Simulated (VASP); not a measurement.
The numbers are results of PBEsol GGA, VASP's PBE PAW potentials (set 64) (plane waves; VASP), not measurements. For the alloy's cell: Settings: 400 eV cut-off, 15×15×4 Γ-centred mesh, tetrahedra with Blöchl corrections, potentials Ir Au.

```json
[
 {"end member": "Au (fcc)", "E (eV/atom)": "-3.9238", "V (Å³/atom)": "16.99", "gap (eV)": "0.00"},
 {"end member": "Ir (fcc)", "E (eV/atom)": "-9.8195", "V (Å³/atom)": "14.08", "gap (eV)": "0.00"}
]
```

An ordered cell with a fraction 0.50 of the second end member relaxes to

Space group R-3m, hexagonal axes (No. 166); a = b = 2.777 Å, c = 27.847 Å, α = β = 90.00°, γ = 120.00°

| atom | site | symmetry | x | y | z |
|---|---|---|---|---|---|
| Ir | 6c | 3m | 0.0000 | 0.0000 | 0.1292 |
| Au | 6c | 3m | 0.0000 | 0.0000 | 0.3777 |
(The calculation used a cell of 4 atoms; values per cell refer to that cell.)

Unless said otherwise, spin-orbit coupling is left out, though it shifts the bands of the heavy elements here.

Task: Work out the deviation from a linear volume from the relaxed cell and the table above, and estimate the mixing energy and the gap.

Result: Its energy is -6.6906 eV/atom, so the mixing energy is 181 meV/atom. The volume of 15.50 Å³/atom lies -0.2 % from the linear mean. The cell is without a gap at this level.
